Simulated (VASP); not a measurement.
Data:

```
Be2C
1.0
    0.00000     2.20646     2.20646
    2.20646     0.00000     2.20646
    2.20646     2.20646     0.00000
Be C
2 1
Cartesian
  1.10323   1.10323   1.10323
  3.30969   3.30969   3.30969
  0.00000   0.00000   0.00000
```

Method: PW91 GGA, VASP's PBE PAW potentials (set 64) (plane waves; VASP 6.6.1). Run with 520 eV cut-off, 9×9×9 Γ-centred mesh, Gaussian smearing of 0.050 eV, potentials Be C.

Give the stress tensor in GPa (positive for a compressed cell).

```
-10.32    0.00    0.00
  0.00  -10.32    0.00
  0.00    0.00  -10.32
```
The pressure is its mean diagonal, -10.32 GPa.

The compound is Be2C in the antifluorite structure. This cell is one point of a volume scan, at 1.06 of the reference volume.
